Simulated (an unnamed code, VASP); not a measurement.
# Mg4MoSe2 (MoSe2 on Mg): VASP beside the unnamed code, part 2 of 2

Wanted: the spread between two codes on one cell, functional and k mesh. The structure shown is the end of the VASP relaxation below.

VASP 6.6.1 and the unnamed code.

So far: Set-up; VASP: relaxation, PBE with D3(BJ).

### Step 3. The unnamed code: single point, PBE with D3(BJ)

Level of this step: the unnamed code beside VASP: Kohn-Sham DFT, plane waves, PBE with D3(BJ) (unnamed code).

The unnamed code runs on its default PAW (the set named soft_2) files.

The same cell, functional, mesh and smearing now go to the unnamed code, which takes its cutoff from its data sets.

The input, input.yaml:

```yaml
crystal:
  lattice:
    - [3.27764304, 0.0, 0.0]
    - [-1.63882152, 2.83852214, 0.0]
    - [0.0, 0.0, 30.74635041]
  atoms:
    - { symbol: Mg, position: [0.0, 0.0, 0.26019348] }
    - { symbol: Mg, position: [0.33333333, 0.66666667, 0.34354629] }
    - { symbol: Mg, position: [0.0, 0.0, 0.42318634] }
    - { symbol: Mg, position: [0.33333333, 0.66666667, 0.50162411] }
    - { symbol: Mo, position: [0.33333333, 0.66666667, 0.63125116] }
    - { symbol: Se, position: [0.66666667, 0.33333333, 0.57507673] }
    - { symbol: Se, position: [0.66666667, 0.33333333, 0.68581127] }
hamiltonian:
  xc: pbe
  pseudopotentials: { kind: paw }
  dispersion: d3bj
kpoints:
  mp_grid: { grid: [9, 9, 1] }
scf:
  occupations: { method: methfessel_paxton, width: 0.1 }
  n_extra_bands: 5
efield:
  axis: 3
  dipole_correction: true
  ramp_width: 0.04
output:
  forces: true
  eigenvalues: true
```

On the command line:

```bash
> dft run input.yaml --threads 4 --pin off --max-ram 9216MiB --backend cpu --events-out ev --progress --plain --runs-dir out
```

Numbers of over 12 decimals in the logs are rounded to 6 here.

The log of the run:

```text
scf.n_extra_bands = 5 over 43 filled bands (N_el = 86.0): the run solves 48 bands
Engine: dft, aarch64-unknown-linux-gnu
Pseudopotentials: kind: paw
Pseudopotential: Mg, paw, valence charge 10, recommended cutoff 420 eV (normal), Mg.paw
Pseudopotential: Mo, paw, valence charge 14, recommended cutoff 420 eV (normal), Mo.paw
Pseudopotential: Se, paw, valence charge 16, recommended cutoff 420 eV (normal), Se.paw
Functional definition: PBE
  parameter kappa = 0.804
  parameter beta = 0.066725
  exchange = pbe_x(kappa = kappa, mu = beta*pi^2/3)
  correlation = pbe_c(beta = beta)
Crystal: 7 atoms, lattice volume = 286.054 Å³
Basis set: ecut = 420 eV, 5707 PW (Γ), exchange–correlation on 48×48×432 points (8 copies of the dense FFT grid, shifted against one another)
Bands: 48, of which v1, the nominal top of the filled ones, is band 43 counted from 1 (42 counted from 0)
Symmetry: 6 space group operations
Space group: P3m1 (ITA 156), of the structure as read, at distance tolerance 6.6e-5 Å
k-points: 12 of 81 (time reversal used)
Non-local potential: Mg, projectors of the file, l = 0: 3, l = 1: 2, l = 2: 1
Non-local potential: Mo, projectors of the file, l = 0: 3, l = 1: 2, l = 2: 2, l = 3: 1
Non-local potential: Se, projectors of the file, l = 0: 2, l = 1: 2, l = 2: 3, l = 3: 1
PAW form: soft (Blöchl's): semilocal exchange-correlation on the pseudo side does not see the compensation charge
PAW one-centre angular grid: Mg, 110 points (default); XC on 64 Gauss nodes
PAW one-centre angular grid: Mo, 590 points (default); XC on 64 Gauss nodes
PAW one-centre angular grid: Se, 590 points (default); XC on 64 Gauss nodes
Initial density: superposition of atomic densities (neutral atoms: chi_scale 0, normalization atom), corrected by the library's trained network
Initial wavefunctions: pseudopotential atomic-orbital guess
Functional: x = pbe(κ = 0.804, μ = 0.219515), c = pbe(β = 0.066725)
SCF iter   1: F=—  HF=-23593.208019 eV  |F-HF|=—  |Δ(HF+E_count)|=         —  Δρ=6.54e-3  dr2=4.84e0  ethr=1.77e-3  p=-0.049 e·Å  D=-3.11e-2 V/Å  ΔV_dip=0.96 eV  dr2_dipole=2.30e0  V_vac-E_F(+/−)=4.51/3.55 eV  ⟨swp⟩=8.5  Hψ=2457  notcnv=0
efield: sawtooth ramp at fractional position 0.9530 (placed from the atoms, in the widest stretch of the axis that holds none; the zero of the levels goes with the place), width 0.0400; the density the first Hamiltonian is built on has a dipole p = -0.049 e·Å; the dipole correction subtracts the counter field D = -3.11e-2 V/Å, which shifts the + side's vacuum level by +0.96 eV against the − side's; the planar-averaged density in the ramp window peaks in size at 1.8e-5 e/Å³
preconditioner: auto → LDOS  [metal: Δε(μ)=0.030 eV  Ē_g=6.266 eV  σ=0.100 eV  W_gap=0.25  n_scr=38 (ndim 8)  ℏωp=11.2 eV  f_vac=0.461  D(μ)=3.83/eV (n_scr^D=14)  β→1.0]
SCF iter   2: F=—  HF=-23593.138737 eV  |F-HF|=—  |Δ(HF+E_count)|=   6.93e-2  S|Δr|=    0.00e0  Δρ=5.28e-3  dr2=8.26e-1  ethr=1.77e-3  p=-0.056 e·Å  D=-3.53e-2 V/Å  ΔV_dip=1.08 eV  dr2_dipole=2.71e-1  V_vac-E_F(+/−)=4.77/3.69 eV  ⟨swp⟩=2.9  Hψ=821  notcnv=0  defer=4
SCF iter   3: F=—  HF=-23593.080125 eV  |F-HF|=—  |Δ(HF+E_count)|=   5.86e-2  S|Δr|=    0.00e0  Δρ=2.73e-3  dr2=1.28e-1  ethr=9.61e-4  p=-0.025 e·Å  D=-1.61e-2 V/Å  ΔV_dip=0.50 eV  dr2_dipole=1.48e-2  V_vac-E_F(+/−)=4.14/3.65 eV  ⟨swp⟩=2.8  Hψ=736  notcnv=0  defer=4
SCF iter   4: F=—  HF=-23593.073023 eV  |F-HF|=—  |Δ(HF+E_count)|=   7.10e-3  S|Δr|=    0.00e0  Δρ=6.37e-4  dr2=1.13e-2  ethr=1.48e-4  p=-0.031 e·Å  D=-1.94e-2 V/Å  ΔV_dip=0.60 eV  dr2_dipole=1.33e-4  V_vac-E_F(+/−)=4.23/3.63 eV  ⟨swp⟩=1.8  Hψ=736  notcnv=0  defer=3
SCF iter   5: F=—  HF=-23593.072281 eV  |F-HF|=—  |Δ(HF+E_count)|=   7.41e-4  S|Δr|=    0.00e0  Δρ=3.24e-4  dr2=2.74e-3  ethr=1.32e-5  p=-0.031 e·Å  D=-1.94e-2 V/Å  ΔV_dip=0.60 eV  dr2_dipole=2.69e-4  V_vac-E_F(+/−)=4.20/3.60 eV  ⟨swp⟩=2.0  Hψ=744  notcnv=0  defer=3
SCF iter   6: F=—  HF=-23593.072174 eV  |F-HF|=—  |Δ(HF+E_count)|=   1.07e-4  S|Δr|=    0.00e0  Δρ=1.07e-4  dr2=2.94e-4  ethr=3.19e-6  p=-0.031 e·Å  D=-1.97e-2 V/Å  ΔV_dip=0.61 eV  dr2_dipole=5.11e-6  V_vac-E_F(+/−)=4.19/3.58 eV  ⟨swp⟩=1.8  Hψ=609  notcnv=0  defer=3
SCF iter   7: F=—  HF=-23593.072168 eV  |F-HF|=—  |Δ(HF+E_count)|=   6.46e-6  S|Δr|=    0.00e0  Δρ=4.32e-5  dr2=1.40e-4  ethr=3.42e-7  p=-0.032 e·Å  D=-1.99e-2 V/Å  ΔV_dip=0.61 eV  dr2_dipole=1.05e-4  V_vac-E_F(+/−)=4.18/3.57 eV  ⟨swp⟩=2.0  Hψ=682  notcnv=0  defer=3
SCF iter   8: F=—  HF=-23593.072171 eV  |F-HF|=—  |Δ(HF+E_count)|=   3.00e-6  S|Δr|=    0.00e0  Δρ=1.61e-5  dr2=1.70e-5  ethr=1.63e-7  p=-0.032 e·Å  D=-2.01e-2 V/Å  ΔV_dip=0.62 eV  dr2_dipole=4.68e-6  V_vac-E_F(+/−)=4.19/3.57 eV  ⟨swp⟩=1.2  Hψ=576  notcnv=0  defer=3
SCF iter   9: F=—  HF=-23593.072168 eV  |F-HF|=—  |Δ(HF+E_count)|=   3.21e-6  S|Δr|=    0.00e0  Δρ=5.12e-6  dr2=1.55e-6  ethr=1.98e-8  p=-0.032 e·Å  D=-2.02e-2 V/Å  ΔV_dip=0.62 eV  dr2_dipole=3.56e-7  V_vac-E_F(+/−)=4.19/3.57 eV  ⟨swp⟩=1.8  Hψ=678  notcnv=0  defer=3
SCF iter  10: F=-23593.072168 eV  HF=-23593.072168 eV  |F-HF|=1.34e-9  |Δ(HF+E_count)|=   1.82e-9  S|Δr|=    0.00e0  Δρ=1.66e-6  dr2=2.66e-8  ethr=1.16e-10  p=-0.032 e·Å  D=-2.02e-2 V/Å  ΔV_dip=0.62 eV  dr2_dipole=1.76e-10  V_vac-E_F(+/−)=4.19/3.57 eV  ⟨swp⟩=6.6  Hψ=2623  notcnv=0
SCF 1 converged in 10 iterations: F = -23593.072168 eV  dr2 = 2.66e-8
  greatest PAW one-centre occupation: 1.000 electrons in one spin orbital (limit 2), on the Mg atom at site 2 (counted from 0), in its partial waves of l = 0
SCF converged after 10 iterations
Stability not checked: this state was not tested for a lower state beside it, because cold or Methfessel-Paxton smearing, or corrected tetrahedra, fill the levels in a way that the test cannot read (fill_not_monotonic; see scf.lower_state_search)
Free energy (F): -23593.072168 eV
Harris-Foulkes:  -23593.072168 eV  (|F-HF|=1.34e-9)
Internal energy: -23593.067029 eV  (E = F + TS)
E sigma→0 (E₀):  -23593.070883 eV
Entropy (-TS):   -0.005139 eV (-0.734 meV/atom)
Fermi energy:    2.875057 eV
Dipole field:    D = -0.020162 V/Å  (p = -0.031873 e·Å, saw-weighted, corrected)
Work function:   Φ+ = 4.1848 eV   Φ− = 3.5649 eV
Levels:          The Fermi level and band energies are counted from a zero that moves with the ramp; work functions are not
--- Per-component energies (eV) ---
  E_band       = -2841.092917
  E_kinetic    = 979.808802
  E_local      = -111690.047836  (includes V_loc(G=0)·N_el)
  E_nonlocal   = -664.198468
  E_hartree    = 54462.772006
  E_xc         = -506.463279
  E_vxc        = -573.286896  (∫ρ·V_xc dr)
  E_paw        = -8195.077474  (= ΣΔE_a)
  E_vpaw       = 178.867437  (= ΣTr[D̂ρ^β])
  E_aug_tail   = -0.001151  (compensation charges beyond the density's cutoff)
  E_efield     = 0.000321  (sawtooth field / dipole correction)
  E_vefield    = 2.244144  (∫n·V_field dr)
  E_ewald      = 42022.444779
  E_disp       = -2.304731  (pairwise vdW)
  E_smearing   = -0.005139  (= −TS)
  E_closure    = -0.000000  (closes the sum)
  Σ components = -23593.072168   (vs F -23593.072168, Δ=0.00e0)
--- Forces (eV/Å), atoms counted from 1 ---
  atom   1  Mg     0.00000000     0.00000000     0.07082283
  atom   2  Mg     0.00000000    -0.00000000    -0.06861449
  atom   3  Mg    -0.00000000     0.00000000    -0.00463089
  atom   4  Mg     0.00000000    -0.00000000    -0.00759703
  atom   5  Mo     0.00000000     0.00000000     0.00555470
  atom   6  Se    -0.00000000    -0.00000000     0.03340976
  atom   7  Se     0.00000000    -0.00000000    -0.02890515
  max |Σ_I F_I| component: 3.97e-5 eV/Å
--- Band table (eV; the first three rows and the last of 12) ---
  k-point 0: bands = [... 39 lower, 0.5933, 0.5933, 0.9073, 1.4410, 3.5589, 4.1672, 4.1672, 4.7806, ... 1 higher]
  k-point 1: bands = [... 39 lower, 0.3153, 0.3407, 1.0782, 1.5382, 3.2517, 4.0781, 4.1215, 4.2380, ... 1 higher]
  k-point 2: bands = [... 39 lower, 0.1550, 0.2374, 0.9006, 1.8537, 2.9487, 3.7853, 3.9403, 4.6209, ... 1 higher]
  k-point 11: bands = [... 39 lower, 2.2205, 2.2697, 2.3739, 2.7881, 3.0677, 3.1674, 3.2829, 3.9811, ... 1 higher]
```

It took 4.2 s on 4 threads of Arm Neoverse V1, shared host; peak memory 0.66 GiB; 16 s of CPU time.

In the SCF lines HF is the Harris–Foulkes energy and dr2 the Hartree energy of the density residual, in eV; the loop may stop once dr2 is under the threshold and the program's other checks hold. Hψ counts applications of the Hamiltonian.

### Step 4. Side by side

Known differences besides the potentials themselves: the data sets hold 86 valence electrons in the unnamed code (default PAW (the set named soft_2) files) and 34 in VASP; the cutoff is 420 eV in the unnamed code and 330 eV in VASP (PREC = Normal). Total energies have different zeros and are not compared.

Forces (eV/Å; atoms numbered as in POSCAR):

| atom | unnamed code x, y, z | VASP x, y, z |
| --- | --- | --- |
| Mg1 | 0.000, 0.000, 0.071 | 0.000, 0.000, 0.077 |
| Mg2 | 0.000, 0.000, -0.069 | 0.000, 0.000, -0.067 |
| Mg3 | 0.000, 0.000, -0.005 | 0.000, 0.000, -0.004 |
| Mg4 | 0.000, 0.000, -0.008 | 0.000, 0.000, -0.009 |
| Mo5 | 0.000, 0.000, 0.006 | 0.000, 0.000, 0.000 |
| Se6 | 0.000, 0.000, 0.033 | 0.000, 0.000, -0.010 |
| Se7 | 0.000, 0.000, -0.029 | 0.000, 0.000, 0.012 |

The forces differ by 13 meV/Å r.m.s., which is 58.0 % of the r.m.s. force of 0.02 eV/Å (both taken over all components, held atoms included).

### Step 5. Further runs

Further runs change the set-up of one program: the unnamed code's method, potentials or start, or VASP's data sets, cutoff or form of LDA. The table gives the unnamed code less VASP for each quantity, since a change that brings one quantity closer may part another.

| run | r.m.s. force difference (meV/Å) |
| --- | --- |
| as above | 13 |
| unnamed code's larger PAW set (cutoff 760 eV) | 13 |
| norm-conserving potentials (cutoff 1170 eV) | 12 |

Wall times of the further runs, in the table's order: the unnamed code 16 s and the unnamed code 18 s, on 4 threads of Arm Neoverse V1, shared host.

### Step 6. What came out

```
r.m.s. force difference (single point, PBE with D3(BJ)) : 13 meV/Å
```

The r.m.s. force difference is 13 meV/Å (single point, PBE with D3(BJ)), beyond the 12 meV/Å picked in this series as the mark of a large difference. For single point, PBE with D3(BJ), no further run moves any of the tabulated differences by more than a quarter of its size. Such differences can come from data sets, numerical settings and the points named under the comparisons, not from the functional's error against experiment.

[Lines on the potential files, build, host, timing and source positions are cut from VASP's logs without a mark.]

[Logs are printed without paths, hosts, clocks, repeated set-up lines and the standing remarks that a program may print on its own settings, such as how far it seeks lower states.]

[Hosts, paths, dates, database ids (printed as entryN), source tags and the programs' standing remarks are cut or masked in the printed files.]
